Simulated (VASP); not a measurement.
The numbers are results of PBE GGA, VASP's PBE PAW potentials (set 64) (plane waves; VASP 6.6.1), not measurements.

A VASP calculation is set up with these files.

INCAR:
```
SYSTEM=ZnCu2GeS4
PREC=Accurate; ENCUT=400; LREAL=.FALSE.
LASPH=.TRUE.; ICHARG=11
EDIFF=1E-6; NELM=100; ALGO=Normal
LMAXMIX=4
ISMEAR=0; SIGMA=0.05
GGA=PE
LWAVE=.FALSE.; LCHARG=.FALSE.
```

File POSCAR:
```
ZnCu2GeS4
10.6598490
 -0.2510730111   0.2510730189   0.5000000171
  0.2510730111  -0.2510730189   0.5000000171
  0.2510730189   0.2510730111  -0.5000000171
Cu Zn Ge S
2 1 1 4
Cartesian
  0.0000000000   0.0000000000   1.0000000342
  0.0000000039   0.2510730150   0.2500000086
  0.2510730150  -0.0000000039   0.2500000086
  0.0000000000   0.0000000000   0.5000000171
  0.1219060788   0.1263660819   0.3770692546
  0.1291669401   0.1247069292  -0.1229307625
  0.1263660819  -0.1219060788   0.6229307797
  0.1247069370   0.3729790899   0.1229307625
```

File KPOINTS:
```
k-points along high-symmetry lines
10
Line-mode
Reciprocal
  0.000000   0.000000   0.000000 ! GAMMA
  0.000000   0.000000   0.500000 ! X

  0.000000   0.000000   0.500000 ! X
  0.250000   0.250000   0.250000 ! P

  0.250000   0.250000   0.250000 ! P
  0.000000   0.500000   0.000000 ! N

  0.000000   0.500000   0.000000 ! N
  0.000000   0.000000   0.000000 ! GAMMA

  0.000000   0.000000   0.000000 ! GAMMA
  0.500000   0.500000  -0.500000 ! M

  0.500000   0.500000  -0.500000 ! M
  0.312305   0.687695  -0.312305 ! S

 -0.312305   0.312305   0.312305 ! S_0
  0.000000   0.000000   0.000000 ! GAMMA

  0.000000   0.000000   0.500000 ! X
 -0.124609   0.124609   0.500000 ! R

  0.500000   0.500000  -0.124609 ! G
  0.500000   0.500000  -0.500000 ! M
```

POTCAR, in this order: Cu Zn Ge_d S (PBE.64 set). Program: vasp_std. Read from the step before: CHGCAR.

Output

**OSZICAR**
```
       N       E                     dE             d eps       ncg     rms          rms(c)
DAV:   1     0.654521026625E+03    0.65452E+03   -0.28124E+04  9020   0.235E+03
DAV:   2     0.896261454827E+02   -0.56489E+03   -0.54838E+03  7751   0.633E+02
DAV:   3    -0.235212647378E+02   -0.11315E+03   -0.11059E+03  9124   0.207E+02
DAV:   4    -0.321473550441E+02   -0.86261E+01   -0.85552E+01  9944   0.606E+01
DAV:   5    -0.325434382630E+02   -0.39608E+00   -0.39560E+00 11141   0.133E+01
DAV:   6    -0.325556353891E+02   -0.12197E-01   -0.12194E-01 10689   0.235E+00
DAV:   7    -0.325559660548E+02   -0.33067E-03   -0.33061E-03 11738   0.385E-01
DAV:   8    -0.325559714659E+02   -0.54112E-05   -0.54109E-05 10613   0.503E-02
DAV:   9    -0.325559715869E+02   -0.12098E-06   -0.12091E-06  6864   0.794E-03
   1 F= -.32555972E+02 E0= -.32555972E+02  d E =-.616203E-13
```

### OUTCAR
```
 val. band max:        4.4650575121   @ k =   0.0000   0.0000   0.0000

 cond. band min:       4.9936408885   @ k =   0.0000   0.0000   0.0000



 k-point     1 :       0.0000    0.0000    0.0000
  band No.  band energies     occupation
      1     -21.0967      2.00000
      2     -21.0948      2.00000
      3     -21.0948      2.00000
      4     -21.0578      2.00000
      5     -21.0558      2.00000
      6     -10.3878      2.00000
      7      -8.6187      2.00000
      8      -8.6133      2.00000
      9      -8.6133      2.00000
     10      -4.4714      2.00000
     11      -2.6539      2.00000
     12      -2.5719      2.00000
     13      -2.5719      2.00000
     14      -2.5698      2.00000
     15      -2.5020      2.00000
     16      -1.1335      2.00000
     17      -0.6274      2.00000
     18      -0.5129      2.00000
     19      -0.3596      2.00000
     20      -0.3596      2.00000
     21      -0.0873      2.00000
     22       0.8012      2.00000
     23       0.8012      2.00000
     24       1.1885      2.00000
     25       1.2625      2.00000
     26       1.2625      2.00000
     27       2.3698      2.00000
     28       2.3994      2.00000
     29       2.5996      2.00000
     30       2.8359      2.00000
     31       2.8895      2.00000
     32       2.8895      2.00000
     33       3.0383      2.00000
     34       4.3821      2.00000
     35       4.3821      2.00000
     36       4.4651      2.00000
     37       4.9936      0.00000
     38       6.5219      0.00000
     39       7.3207      0.00000
     40       8.2910      0.00000
     41       8.2916      0.00000
     42       9.2369      0.00000
     43       9.2642      0.00000

 k-point     2 :       0.0000    0.0000    0.0556
  band No.  band energies     occupation
      1     -21.0966      2.00000
      2     -21.0949      2.00000
      3     -21.0949      2.00000
      4     -21.0578      2.00000
      5     -21.0558      2.00000
      6     -10.3717      2.00000
...
```

The density is held fixed in this step, so its total energy and stress have no physical meaning.

The structure was generated: ZnCu2GeS4 was put into the kesterite type (I-4), which need not be its known phase. It was relaxed first.
